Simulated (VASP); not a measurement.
Method: PBE GGA, VASP's PBE PAW potentials (set 64) (plane waves; VASP).

A VASP calculation is set up with these files.

INCAR:
```
ISMEAR = -4
SYSTEM = Er
GGA = PE   # PBE
LMAXMIX = 6
LASPH = .TRUE.
EDIFF = 1E-6   # SCF stop (eV)
ENCUT = 400   # plane-wave cut-off (eV)
LWAVE = .FALSE.
LREAL = .FALSE.   # projection in real space or not
LCHARG = .FALSE.
NELM = 100   # most electronic steps
ISIF = 2   # forces and stress, cell fixed
PREC = Accurate
ALGO = Normal   # blocked Davidson
```

### POSCAR
```
Er
3.5599710
  0.5093280254  -0.8605724597   0.0000000000
  0.5093280254   0.8605724597   0.0000000000
  0.0000000000   0.0000000000   1.5275902528
Er
2
direct
  0.3333330000   0.6666670000   0.2500000000
  0.6941370000   0.3608030000   0.7500000000
```

KPOINTS:
```
Automatic mesh
0
Gamma
11 11 6
0 0 0
```

POTCAR, in this order: Er_3 (PBE.64 set). Program: vasp_std.

The 4f electrons are frozen in the core of the lanthanide potential, so the 4f levels and their magnetism are missing.

**Question.** Predict the energy per atom (σ→0), pressure, largest force, band gap (on the k-mesh).

**Answer.** 
The energy per atom (σ→0) is -4.466 eV/atom and the band gap (on the k-mesh) is none (metal, semimetal or under 0.01 eV). The pressure comes out as 1.22 GPa. The largest force comes out as 0.151 eV/Å.

### OSZICAR
```
...
DAV:   5    -0.892493352086E+01   -0.49758E-02   -0.49223E-02 10963   0.183E+00    0.251E+01
DAV:   6    -0.892146973323E+01    0.34638E-02   -0.30602E-02 10688   0.340E+00    0.150E+01
DAV:   7    -0.893174263176E+01   -0.10273E-01   -0.52847E-02 10291   0.441E+00    0.376E-01
DAV:   8    -0.893154570669E+01    0.19693E-03   -0.34154E-03 10408   0.807E-01    0.986E-02
DAV:   9    -0.893155250981E+01   -0.68031E-05   -0.20186E-04 10852   0.198E-01    0.321E-02
DAV:  10    -0.893154629567E+01    0.62141E-05   -0.27040E-05 10784   0.674E-02    0.421E-02
DAV:  11    -0.893154712292E+01   -0.82725E-06   -0.16358E-06  7043   0.195E-02
   1 F= -.89315471E+01 E0= -.89315471E+01  d E =0.000000E+00
```

The crystal is Er in a distorted hcp structure: the cell is strained off hexagonal symmetry and was not relaxed, and atoms are displaced from their ideal sites. VASP warns for this run that forces and stress from the tetrahedron method are inaccurate in metals. The run is one of a series of settings (ISMEAR = -4, SIGMA removed against the base run), some of them coarse on purpose.
